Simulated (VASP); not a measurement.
Crystal: MgHgSe2.

```
CELL_PARAMETERS angstrom
2.15179 1.24234 6.95213
-2.15179 1.24234 6.95213
0.00000 -2.48468 6.95213
ATOMIC_POSITIONS crystal
Mg 0.00210 0.00210 0.00210
Hg 0.49894 0.49894 0.49894
Se 0.37070 0.37070 0.37070
Se 0.87826 0.87826 0.87826
```

The cell was built by a generator and needn't be a form met in nature.

Base run:

```yaml
Program: VASP 6.6.1
Functional: PBEsol
Potentials_or_basis: VASP PAW PBE potentials, release 64 (Mg, Hg, Se)
Cutoff: 520 eV
k_mesh: 6 × 6 × 6
Occupations: gaussian, width 0.01 eV
Spin: no spin polarisation
```

Its results: band gap on the k mesh 0.20 eV, direct; pressure -0.6 GPa; largest force 0.097 eV/Å.

Question: The run is repeated on the same cell with these changes: occupations from gaussian, width 0.01 eV to fermi-dirac, width 0.2 eV. What comes out?

Answer: Band gap on the k mesh none (metal or under the smearing width); pressure -0.6 GPa; largest force 0.102 eV/Å.

Caveats: the PAW data sets were made with another functional, which shifts forces and pressure a little; spin-orbit coupling is left out, which moves the levels of the heavy elements (some runs).

Of two timed runs behind this (PBEsol single point; inputs of 4 atoms), the shorter took 2.3 min of wall time and the longer 2.4 min, on one MPI rank of Intel Xeon Platinum 8259CL (Skylake/Cascade Lake). Launch command: `mpirun -np 1 vasp_std > vasp.out`. The hosts were shared with other jobs, which can slow a run.
